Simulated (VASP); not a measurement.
# BeCdO2 (Pna2_1) in VASP: notebook

Runs on BeCdO2. Level: PBE. Tasks: equation of state.

Program: VASP 6.6.1. These are calculated values, not measurements. Logs are shortened: lines on timing, memory, paths and dates and some standing lists are left out, and cuts for length are marked.

### Step 1. Starting point

The structure is orthorhombic, space group Pna2_1 (No. 33). The conventional cell has a = 5.298 Å, b = 6.477 Å, c = 5.082 Å, α = 90.00°, β = 90.00°, γ = 90.00°. Around Be (site symmetry 1) lie 4 O at 1.66 to 1.71 Å. Cd (site symmetry 1) has 4 O at 2.23 to 2.26 Å as nearest neighbours. O (site symmetry 1) is surrounded by 2 Be at 1.69 to 1.71 Å. O (site symmetry 1) is surrounded by 2 Be at 1.66 to 1.67 Å.

The cell was built by a generator and needn't be a form met in nature.

### Step 2. Equation of state, PBE, 10.90 Å³/atom

File INCAR:

```
SYSTEM = BeCdO2
PREC = Accurate
ENCUT = 520
EDIFF = 1E-6
ISMEAR = 0
SIGMA = 0.03
LREAL = .False.
LASPH = .True.
NELM = 100
ALGO = Normal
ISIF = 4
LWAVE = .False.
LCHARG = .False.
GGA = PE
IBRION = 2
NSW = 30
EDIFFG = -0.02
KPAR = 8
```

File KPOINTS:

```
Automatic mesh
0
Gamma
  6 4 6
  0 0 0
```

File POSCAR:

```
BeCdO2
1.0
    5.2982700000      0.0000000000      0.0000000000
    0.0000000000      6.4773400000      0.0000000000
    0.0000000000      0.0000000000      5.0816300000
Be Cd O
4 4 8
Direct
    0.4378150000      0.6249080000      0.5030960000
    0.9378150000      0.8750920000      0.5030960000
    0.5621850000      0.3750920000      0.0030960000
    0.0621850000      0.1249080000      0.0030960000
    0.9096590000      0.3780050000      0.4969190000
    0.5903410000      0.8780050000      0.9969190000
    0.4096590000      0.1219950000      0.4969190000
    0.0903410000      0.6219950000      0.9969190000
    0.1273340000      0.6722590000      0.4345710000
    0.5282180000      0.4247250000      0.3234990000
    0.6273340000      0.8277410000      0.4345710000
    0.0282180000      0.0752750000      0.3234990000
    0.8726660000      0.3277410000      0.9345710000
    0.4717820000      0.5752750000      0.8234990000
    0.3726660000      0.1722590000      0.9345710000
    0.9717820000      0.9247250000      0.8234990000
```

Potentials or basis: VASP PAW PBE potentials, release 64 (Be, Cd, O).

Launch:

```bash
$ cat potpaw_PBE.64/Be/POTCAR potpaw_PBE.64/Cd/POTCAR potpaw_PBE.64/O/POTCAR > POTCAR
$ mpirun -np 8 vasp_std > vasp.out
```

OUTCAR:

```text
SYSTEM = BeCdO2
   PREC = Accurate
   ENCUT = 520
   EDIFF = 1E-6
   ISMEAR = 0
   LREAL = .False.
   LASPH = .True.
   NELM = 100
   ISIF = 4
   GGA = PE
   IBRION = 2
   NSW = 30
   EDIFFG = -0.02

 ion  position               nearest neighbor table
   1  0.438  0.625  0.503-  10 1.66  14 1.67  11 1.69   9 1.71   5 2.97
   2  0.938  0.875  0.503-  12 1.66  16 1.67   9 1.69  11 1.71   7 2.97
   3  0.562  0.375  0.003-  14 1.66  10 1.67  15 1.69  13 1.71   8 2.97
   4  0.062  0.125  0.003-  16 1.66  12 1.67  13 1.69  15 1.71   6 2.97
   5  0.910  0.378  0.497-  10 2.23  12 2.24   9 2.25  13 2.26   1 2.97   7 3.13   7 3.13   8 3.14
                             8 3.14
   6  0.590  0.878  0.997-  16 2.23  14 2.24  15 2.25  11 2.26   4 2.97   8 3.13   8 3.13   7 3.14
                             7 3.14
   7  0.410  0.122  0.497-  12 2.23  10 2.24  11 2.25  15 2.26   2 2.97   5 3.13   5 3.13   6 3.14
                             6 3.14
   8  0.090  0.622  0.997-  14 2.23  16 2.24  13 2.25   9 2.26   3 2.97   6 3.13   6 3.13   5 3.14
                             5 3.14
   9  0.127  0.672  0.435-   2 1.69   1 1.71   5 2.25   8 2.26
  10  0.528  0.425  0.323-   1 1.66   3 1.67   5 2.23   7 2.24
  11  0.627  0.828  0.435-   1 1.69   2 1.71   7 2.25   6 2.26
  12  0.028  0.075  0.323-   2 1.66   4 1.67   7 2.23   5 2.24
  13  0.873  0.328  0.935-   4 1.69   3 1.71   8 2.25   5 2.26
  14  0.472  0.575  0.823-   3 1.66   1 1.67   8 2.23   6 2.24
  15  0.373  0.172  0.935-   3 1.69   4 1.71   6 2.25   7 2.26
  16  0.972  0.925  0.823-   4 1.66   2 1.67   6 2.23   8 2.24

  LATTYP: Found a simple orthorhombic cell.
 ALAT       =     5.0816300000
 B/A-ratio  =     1.0426319901
 C/A-ratio  =     1.2746579346

  Lattice vectors:

 A1 = (   0.0000000000,   0.0000000000,   5.0816300000)
 A2 = (   5.2982700000,   0.0000000000,   0.0000000000)
 A3 = (   0.0000000000,   6.4773400000,   0.0000000000)

Analysis of symmetry for initial positions (statically):
=====================================================================
 Subroutine PRICEL returns:
 Original cell was already a primitive cell.

 Routine SETGRP: Setting up the symmetry group for a
 simple orthorhombic supercell.

 Subroutine GETGRP returns: Found  4 space group operations
 (whereof  1 operations were pure point group operations)
 out of a pool of  8 trial point group operations.

The static configuration has the point symmetry C_1 .
 The point group associated with its full space group is C_2v.

Analysis of symmetry for dynamics (positions and initial velocities):
=====================================================================
 Subroutine PRICEL returns:
 Original cell was already a primitive cell.

 Routine SETGRP: Setting up the symmetry group for a
 simple orthorhombic supercell.

 Subroutine GETGRP returns: Found  4 space group operations
 (whereof  1 operations were pure point group operations)
 out of a pool of  8 trial point group operations.

The dynamic configuration has the point symmetry C_1 .
 The point group associated with its full space group is C_2v.

 Subroutine INISYM returns: Found  4 space group operations
 (whereof  1 operations are pure point group operations),
 and found     1 'primitive' translations

----------------------------------------------------------------------------------------

                                     Primitive cell

  volume of cell :     174.3949

  direct lattice vectors                    reciprocal lattice vectors
     5.298270000  0.000000000  0.000000000     0.188740853  0.000000000  0.000000000
     0.000000000  6.477340000  0.000000000     0.000000000  0.154384361  0.000000000
     0.000000000  0.000000000  5.081630000     0.000000000  0.000000000  0.196787251

  length of vectors
     5.298270000  6.477340000  5.081630000     0.188740853  0.154384361  0.196787251

  position of ions in fractional coordinates (direct lattice)
     0.437815000  0.624908000  0.503096000
     0.937815000  0.875092000  0.503096000
     0.562185000  0.375092000  0.003096000
     0.062185000  0.124908000  0.003096000
     0.909659000  0.378005000  0.496919000
     0.590341000  0.878005000  0.996919000
[... 8 lines left out ...]
     0.372666000  0.172259000  0.934571000
     0.971782000  0.924725000  0.823499000

  ion indices of the primitive-cell ions
   primitive index   ion index
                 1           1
                 2           2
                 3           3
                 4           4
                 5           5
                 6           6
[... 8 lines left out ...]
                15          15
                16          16

----------------------------------------------------------------------------------------

 KPOINTS: Automatic mesh

Automatic generation of k-mesh.
 Grid dimensions read from file:
 generate k-points for:    6    4    6

 Generating k-lattice:

  Cartesian coordinates                     Fractional coordinates (reciprocal lattice)
     0.031456809  0.000000000  0.000000000     0.166666667  0.000000000  0.000000000
     0.000000000  0.038596090  0.000000000     0.000000000  0.250000000  0.000000000
     0.000000000  0.000000000  0.032797875     0.000000000  0.000000000  0.166666667

  Length of vectors
     0.031456809  0.038596090  0.032797875

  Shift w.r.t. Gamma in fractional coordinates (k-lattice)
     0.000000000  0.000000000  0.000000000

 Subroutine IBZKPT returns following result:
 ===========================================

 Found     48 irreducible k-points:

 Following reciprocal coordinates:
            Coordinates               Weight
  0.000000  0.000000  0.000000      1.000000
  0.166667  0.000000  0.000000      2.000000
  0.333333  0.000000  0.000000      2.000000
  0.500000  0.000000  0.000000      1.000000
  0.000000  0.250000  0.000000      2.000000
  0.166667  0.250000  0.000000      4.000000
[... 16 lines left out ...]
  0.333333  0.500000  0.166667      4.000000
  0.500000  0.500000  0.166667      2.000000
 [... further k-points ...]
   k-points           NKPTS =     48   k-points in BZ     NKDIM =     48   number of bands    NBANDS=     62
   number of dos      NEDOS =    301   number of ions     NIONS =     16
   total plane-waves  NPLWV =  76800
   dimension x,y,z NGX =    40 NGY =   48 NGZ =   40
   dimension x,y,z NGXF=    80 NGYF=   96 NGZF=   80
   ions per type =               4   4   8
   NGX,Y,Z   is equivalent  to a cutoff of  12.55, 12.32, 13.09 a.u.
   NGXF,Y,Z  is equivalent  to a cutoff of  25.10, 24.64, 26.17 a.u.
 SYSTEM =  BeCdO2
   PREC   = accura    normal or accurate (medium, high low for compatibility)
   ISTART =      0    job   : 0-new  1-cont  2-samecut
   ICHARG =      2    charge: 1-file 2-atom 10-const
   ISPIN  =      1    spin polarized calculation?
   LNONCOLLINEAR =      F non collinear calculations
   LSORBIT =      F    spin-orbit coupling
   LASPH  =      T    aspherical Exc in radial PAW
   ENCUT  =  520.0 eV  38.22 Ry    6.18 a.u.   9.85 12.04  9.45*2*pi/ulx,y,z
   NELM   =    100;   NELMIN=  2; NELMDL= -5     # of ELM steps
   EDIFF  = 0.1E-05   stopping-criterion for ELM
   LREAL  =      F    real-space projection
   EDIFFG = -.2E-01   stopping-criterion for IOM
   NSW    =     30    number of steps for IOM
   IBRION =      2    ionic relax: 0-MD 1-quasi-New 2-CG
   NFREE  =      1    steps in history (QN), initial steepest desc. (CG)
   ISIF   =      4    stress and relaxation
   ISYM   =      2    0-nonsym 1-usesym 2-fastsym
   POTIM  = 0.5000    time-step for ionic-motion
   TEBEG  =    0.0;   TEEND  =   0.0 temperature during run
   PSTRESS=    0.0 pullay stress
   NELECT =     104.0000    total number of electrons
   NUPDOWN=      -1.0000    fix difference up-down
   EMIN   =  10.00;   EMAX   =-10.00  energy-range for DOS
   EFERMI =   0.00;   METHOD = LEGACY
   ISMEAR =     0;   SIGMA  =   0.03  broadening in eV -4-tet -1-fermi 0-gaus
   EFERMI_NEDOS =   21; number of points for ismear=-14 and -15
   IALGO  =     38    algorithm
   IMIX   =      4    mixing-type and parameters
     AMIX     =   0.40;   BMIX     =  1.00
     AMIX_MAG =   1.60;   BMIX_MAG =  1.00
  volume/ion in A,a.u.               =      10.90        73.55
  Fermi-wavevector in a.u.,A,eV,Ry     =   1.377975  2.603995 25.834948  1.898815
  Thomas-Fermi vector in A             =   2.503079
   LORBIT       =      0    0 simple, 1 ext, 2 COOP (PROOUT), +10 PAW based schemes
   GGA     = PE    functional components
   LHFCALC =     F    Hartree Fock is set to
   AEXX    =    0.0000 exact exchange contribution
   IVDW    =     0    specifies the selected vdW correction
   LEPSILON=     F    determine dielectric tensor
   LRPA    =     F    only Hartree local field effects (RPA)
 conjugate gradient relaxation of ions
 non-spin polarized calculation
 Gauss-broadening in eV      SIGMA  =   0.03
  energy-cutoff  :      520.00
  volume of cell :      174.39
 maximum number of plane-waves:      4720
 NGX is ok and might be reduce to    40
   NGX = 19   NGY = 25   NGZ = 19

 number of electron     104.0000022 magnetization

 Free energy of the ion-electron system (eV)
  ---------------------------------------------------
  ext. energy  EPLUGINS =         0.00000000
  ---------------------------------------------------
  free energy    TOTEN  =       -86.71182462 eV

  energy without entropy =      -86.71182462  energy(sigma->0) =      -86.71182462

 E-fermi :   1.8299     XC(G=0): -10.9843

 val. band max:        1.7066120047   @ k =   0.0000   0.5000   0.5000
 cond. band min:       3.0893611442   @ k =   0.0000   0.0000   0.0000
 fundamental gap:      1.3827491395
 Fermi energy:         1.8298550494

 k-point     1 :       0.0000    0.0000    0.0000
  band No.  band energies     occupation
      1     -15.8463      2.00000
      2     -15.1570      2.00000
      3     -15.0754      2.00000
      4     -14.6844      2.00000
      5     -14.6774      2.00000
      6     -14.6521      2.00000
[... 1549 lines left out ...]
     61      10.3623      0.00000
     62      10.5797      0.00000

 [... further k-points ...]

------------------------ aborting loop because EDIFF is reached ----------------------------------------

  FORCE on cell =-STRESS in cart. coord.  units (eV):
  Direction    XX          YY          ZZ          XY          YZ          ZX
  --------------------------------------------------------------------------------------
  -------------------------------------------------------------------------------------
  Total        0.0996273      0.0877680      0.0918705      0.0000000      0.0000000      0.0000000
  in kB        0.9152821      0.8063304      0.8440202      0.0000000      0.0000000      0.0000000
  external PRESSURE =       0.8552109 kB  Pullay stress =       0.0000000 kB

 VOLUME and BASIS-vectors are now :
 -----------------------------------------------------------------------------
  energy-cutoff  :      520.00
  volume of cell :      174.39
      direct lattice vectors                 reciprocal lattice vectors
     5.298270000  0.000000000  0.000000000     0.188740853  0.000000000  0.000000000
     0.000000000  6.477340000  0.000000000     0.000000000  0.154384361  0.000000000
     0.000000000  0.000000000  5.081630000     0.000000000  0.000000000  0.196787251

 POSITION                                       TOTAL-FORCE (eV/Angst)
 -----------------------------------------------------------------------------------
      2.31966      4.04774      2.55655        -0.008014      0.003817     -0.000943
      4.96880      5.66827      2.55655        -0.008014     -0.003817     -0.000943
      2.97861      2.42960      0.01573         0.008014     -0.003817     -0.000943
      0.32947      0.80907      0.01573         0.008014      0.003817     -0.000943
      4.81962      2.44847      2.52516        -0.003375     -0.000824      0.000277
      3.12779      5.68714      5.06597         0.003375     -0.000824      0.000277
[... 8 lines left out ...]
      1.97449      1.11578      4.74914        -0.000260     -0.004479      0.002265
      5.14876      5.98976      4.18472         0.005370      0.008169     -0.001599
 -----------------------------------------------------------------------------------
    total drift:                               -0.000000      0.000000      0.002832

  FREE ENERGIE OF THE ION-ELECTRON SYSTEM (eV)
  ---------------------------------------------------
  free  energy   TOTEN  =       -86.7118246231 eV

  energy  without entropy=      -86.7118246231  energy(sigma->0) =      -86.71182462

 reached required accuracy - stopping structural energy minimisation
```

It took 48 s on 8 MPI ranks of AMD EPYC 9R45 (Zen 5), shared host; peak memory 0.53 GiB.

Results:

| Property | Result |
| --- | --- |
| Free energy | -86.7118 eV |
| Pressure | 0.1 GPa |
| Largest force | 0.010 eV/Å |
| Band gap on the k mesh | 1.38 eV, indirect (least direct gap 1.57 eV) |

### Step 3. Equation of state, PBE, 10.57 Å³/atom (volume scaled by 0.97)

INCAR is that of step 2.

KPOINTS is that of step 2.

POSCAR, as its differences from that of step 2:

```diff
@@ -2,5 +2,5 @@
 1.0
-    5.2982700000      0.0000000000      0.0000000000
-    0.0000000000      6.4773400000      0.0000000000
-    0.0000000000      0.0000000000      5.0816300000
+    5.2447484620      0.0000000000      0.0000000000
+    0.0000000000      6.4119078497      0.0000000000
+    0.0000000000      0.0000000000      5.0302968944
 Be Cd O
```

Potentials or basis: VASP PAW PBE potentials, release 64 (Be, Cd, O).

Launch:

```bash
$ cat potpaw_PBE.64/Be/POTCAR potpaw_PBE.64/Cd/POTCAR potpaw_PBE.64/O/POTCAR > POTCAR
$ mpirun -np 8 vasp_std > vasp.out
```

Run time: 2.3 min. Hardware: 8 MPI ranks of AMD EPYC 9R45 (Zen 5), shared host; peak memory 0.56 GiB.

It converged, with:

* Free energy: -86.6335 eV
* Pressure: 4.5 GPa
* Largest force: 0.012 eV/Å
* Band gap on the k mesh: 1.44 eV, indirect (least direct gap 1.64 eV)

### Step 4. Equation of state, PBE, 11.23 Å³/atom (volume scaled by 1.03)

INCAR is that of step 3.

KPOINTS is that of step 3.

POSCAR, as its differences from that of step 3:

```diff
@@ -2,5 +2,5 @@
 1.0
-    5.2447484620      0.0000000000      0.0000000000
-    0.0000000000      6.4119078497      0.0000000000
-    0.0000000000      0.0000000000      5.0302968944
+    5.3507315306      0.0000000000      0.0000000000
+    0.0000000000      6.5414762503      0.0000000000
+    0.0000000000      0.0000000000      5.1319464406
 Be Cd O
```

Launch:

```bash
$ cat potpaw_PBE.64/Be/POTCAR potpaw_PBE.64/Cd/POTCAR potpaw_PBE.64/O/POTCAR > POTCAR
$ mpirun -np 8 vasp_std > vasp.out
```

Wall time 1.9 min (8 MPI ranks of AMD EPYC 9R45 (Zen 5), shared host); peak memory 0.58 GiB.

Results (log left out):

```yaml
Free_energy: -86.6548 eV
Pressure: -3.8 GPa
Largest_force: 0.016 eV/Å
Band_gap_on_the_k_mesh: 1.33 eV, indirect (least direct gap 1.51 eV)
```

### Step 5. Equation of state, PBE, 10.25 Å³/atom (volume scaled by 0.94)

INCAR is that of step 4.

KPOINTS is that of step 4.

POSCAR, as its differences from that of step 4:

```diff
@@ -2,5 +2,5 @@
 1.0
-    5.3507315306      0.0000000000      0.0000000000
-    0.0000000000      6.5414762503      0.0000000000
-    0.0000000000      0.0000000000      5.1319464406
+    5.1901116922      0.0000000000      0.0000000000
+    0.0000000000      6.3451122854      0.0000000000
+    0.0000000000      0.0000000000      4.9778941576
 Be Cd O
```

Launch:

```bash
$ cat potpaw_PBE.64/Be/POTCAR potpaw_PBE.64/Cd/POTCAR potpaw_PBE.64/O/POTCAR > POTCAR
$ mpirun -np 8 vasp_std > vasp.out
```

It took 2.8 min on 8 MPI ranks of AMD EPYC 9R45 (Zen 5), shared host; peak memory 0.54 GiB.

The run converged. Its results:

| Property | Result |
| --- | --- |
| Free energy | -86.3978 eV |
| Pressure | 9.7 GPa |
| Largest force | 0.015 eV/Å |
| Band gap on the k mesh | 1.51 eV, indirect (least direct gap 1.70 eV) |

### Step 6. Equation of state, PBE, 11.55 Å³/atom (volume scaled by 1.06)

INCAR is that of step 5.

KPOINTS is that of step 5.

POSCAR, as its differences from that of step 5:

```diff
@@ -2,5 +2,5 @@
 1.0
-    5.1901116922      0.0000000000      0.0000000000
-    0.0000000000      6.3451122854      0.0000000000
-    0.0000000000      0.0000000000      4.9778941576
+    5.4021840287      0.0000000000      0.0000000000
+    0.0000000000      6.6043789192      0.0000000000
+    0.0000000000      0.0000000000      5.1812951068
 Be Cd O
```

Potentials or basis: VASP PAW PBE potentials, release 64 (Be, Cd, O).

Launch:

```bash
$ cat potpaw_PBE.64/Be/POTCAR potpaw_PBE.64/Cd/POTCAR potpaw_PBE.64/O/POTCAR > POTCAR
$ mpirun -np 8 vasp_std > vasp.out
```

Wall time 2.5 min (8 MPI ranks of AMD EPYC 9R45 (Zen 5), shared host); peak memory 0.59 GiB.

It converged, with:

- Free energy: -86.4821 eV
- Pressure: -7.0 GPa
- Largest force: 0.014 eV/Å
- Band gap on the k mesh: 1.26 eV, indirect (least direct gap 1.45 eV)
